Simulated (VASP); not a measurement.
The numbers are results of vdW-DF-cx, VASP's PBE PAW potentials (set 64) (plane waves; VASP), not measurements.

A VASP calculation is set up with these files.

**INCAR**
```
LORBIT=11   ! lm-projected
GGA=CX
LWAVE=.False.
AGGAC=0.0
PREC=Accurate
ENCUT=520   ! plane-wave cut-off (eV)
ALGO=Normal
LCHARG=.False.
NELM=100
ISMEAR=0   ! Gaussian
ICHARG=11   ! fixed density
SIGMA=0.05   ! width (eV)
SYSTEM=Be
LREAL=.False.   ! projection in real space or not
EDIFF=1E-7   ! SCF stop (eV)
LUSE_VDW=.True.
LASPH=.True.
```

**POSCAR**
```
Be
2.2866470
  0.4999999663  -0.8660252693   0.0000000000
  0.4999999663   0.8660252693   0.0000000000
  0.0000000000   0.0000000000   1.5667001900
Be
2
Cartesian
  0.4999999663   0.2886756671   0.3916750475
  0.4999999663  -0.2886756671   1.1750251425
```

KPOINTS:
```
k-points along high-symmetry lines
10
Line-mode
Reciprocal
  0.000000   0.000000   0.000000 ! GAMMA
  0.000000   0.500000   0.000000 ! M

  0.000000   0.500000   0.000000 ! M
 -0.333333   0.666667   0.000000 ! K

 -0.333333   0.666667   0.000000 ! K
  0.000000   0.000000   0.000000 ! GAMMA

  0.000000   0.000000   0.000000 ! GAMMA
  0.000000   0.000000   0.500000 ! A

  0.000000   0.000000   0.500000 ! A
  0.000000   0.500000   0.500000 ! L

  0.000000   0.500000   0.500000 ! L
 -0.333333   0.666667   0.500000 ! H

 -0.333333   0.666667   0.500000 ! H
  0.000000   0.000000   0.500000 ! A

  0.000000   0.500000   0.500000 ! L
  0.000000   0.500000   0.000000 ! M

 -0.333333   0.666667   0.500000 ! H
 -0.333333   0.666667   0.000000 ! K
```

POTCAR, in this order: Be (PBE.64 set). Program: vasp_std. Read from the step before: CHGCAR.

What VASP printed:

File OUTCAR:
```
 ion  position               nearest neighbor table
   1  0.333  0.667  0.250-   2 2.23   2 2.23   2 2.23   2 2.23   2 2.23   2 2.23
   2  0.667  0.333  0.750-   1 2.23   1 2.23   1 2.23   1 2.23   1 2.23   1 2.23
  LATTYP: Found a hexagonal cell.
 ALAT       =     2.2866466952
 C/A-ratio  =     1.5667003988
 Subroutine PRICEL returns:
 Original cell was already a primitive cell.
 Subroutine GETGRP returns: Found 24 space group operations
The static configuration has the point symmetry D_3d.
 The point group associated with its full space group is D_6h.
The dynamic configuration has the point symmetry D_3d.
 Subroutine INISYM returns: Found 24 space group operations
   k-points           NKPTS =     90   k-points in BZ     NKDIM =     90   number of bands    NBANDS=      6
   number of dos      NEDOS =    301   number of ions     NIONS =      2
   total plane-waves  NPLWV =   9072
   dimension x,y,z NGX =    18 NGY =   18 NGZ =   28
   dimension x,y,z NGXF=    36 NGYF=   36 NGZF=   56
   ions per type =               2
   PREC   = accura    normal or accurate (medium, high low for compatibility)
   ISTART =      0    job   : 0-new  1-cont  2-samecut
   ICHARG =     11    charge: 1-file 2-atom 10-const
   ISPIN  =      1    spin polarized calculation?
   LNONCOLLINEAR =      F non collinear calculations
   LSORBIT =      F    spin-orbit coupling
...
```

File OSZICAR:
```
       N       E                     dE             d eps       ncg     rms          rms(c)
DAV:   1    -0.706949593805E+00   -0.70695E+00   -0.17320E+03  1086   0.538E+02
DAV:   2    -0.570142740450E+01   -0.49945E+01   -0.46115E+01  1698   0.610E+01
DAV:   3    -0.573383107601E+01   -0.32404E-01   -0.32208E-01  1320   0.447E+00
DAV:   4    -0.573386589456E+01   -0.34819E-04   -0.34817E-04  1626   0.156E-01
DAV:   5    -0.573386594872E+01   -0.54156E-07   -0.53888E-07  1308   0.329E-03
DAV:   6    -0.573386594861E+01    0.10286E-09   -0.25631E-09  1512   0.156E-04
   1 F= -.57338659E+01 E0= -.57322906E+01  d E =-.315062E-02
```

OUTCAR:
```
 val. band max:        5.8610070756   @ k =  -0.3333   0.6667   0.0000

 cond. band min:       6.1260684680   @ k =   0.0000   0.3889   0.0000



 k-point     1 :       0.0000    0.0000    0.0000
  band No.  band energies     occupation
      1      -4.3227      2.00000
      2       2.5995      2.00000
      3       8.0120      0.00000
      4      22.5874      0.00000
      5      22.5874      0.00000
      6      25.4339      0.00000

 k-point     2 :       0.0000    0.0556    0.0000
  band No.  band energies     occupation
      1      -4.2348      2.00000
      2       2.7134      2.00000
      3       8.0398      0.00000
      4      21.8518      0.00000
      5      22.0368      0.00000
      6      25.4737      0.00000

 k-point     3 :       0.0000    0.1111    0.0000
  band No.  band energies     occupation
      1      -3.9711      2.00000
      2       3.0547      2.00000
      3       8.1173      0.00000
      4      20.0685      0.00000
      5      20.9367      0.00000
      6      25.3924      0.00000

 k-point     4 :       0.0000    0.1667    0.0000
  band No.  band energies     occupation
      1      -3.5313      2.00000
      2       3.6222      2.00000
      3       8.2194      0.00000
      4      17.8864      0.00000
      5      19.7732      0.00000
      6      25.1080      0.00000

 k-point     5 :       0.0000    0.2222    0.0000
  band No.  band energies     occupation
      1      -2.9155      2.00000
      2       4.4136      2.00000
      3       8.2733      0.00000
      4      15.7483      0.00000
      5      18.7056      0.00000
      6      23.7089      0.00000

 k-point     6 :       0.0000    0.2778    0.0000
  band No.  band energies     occupation
      1      -2.1250      2.00000
      2       5.4246      2.00000
      3       8.0943      0.00000
      4      14.0192      0.00000
      5      17.7949      0.00000
      6      21.3619      0.00000

...
```

The density is held fixed in this step, so its total energy and stress have no physical meaning.

The crystal is Be in the hcp structure. It was relaxed first. It is a metal. The printed occupations, and with them the two printed band edges, rest on a Fermi level found from the k-points of the path alone. These don't sample the Brillouin zone evenly, so the true Fermi level must be taken from the self-consistent run on a full mesh, and the difference of the two edges is no band gap.
